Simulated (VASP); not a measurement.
Data:

```xyz
2
Lattice="0.0000 3.1532 3.1532 3.1532 0.0000 3.1532 3.1532 3.1532 0.0000" Properties=species:S:1:pos:R:3 pbc="T T T"
Mg     0.0000     0.0000     0.0000
Te     1.5766     1.5766     1.5766
```

Computed with HSE06 screened hybrid, VASP's PBE PAW potentials (set 64) (plane waves; VASP). Settings: 520 eV cut-off, 6×6×6 Γ-centred mesh, Gaussian smearing of 0.050 eV, potentials Mg Te.

Unless said otherwise, spin-orbit coupling is left out, though it shifts the bands of the heavy elements here.

**Question.** What does the run give for the energy per atom (σ→0), pressure, band gap (on the k-mesh) with the smallest direct gap where there is one?

**Answer.** 
The band gap (on the k-mesh) is 3.47 eV, the smallest direct gap (on the k-mesh) is 3.54 eV and the energy per atom (σ→0) is -3.768 eV/atom. The pressure comes out as 2.99 GPa.

The absolute energy has meaning only against runs of the same code, potentials and settings.

The compound is MgTe in the zinc blende structure, whereas wurtzite is the usual form. This cell is one point of a volume scan, at 0.91 of the reference volume. The cell's shape comes from a PBE relaxation.
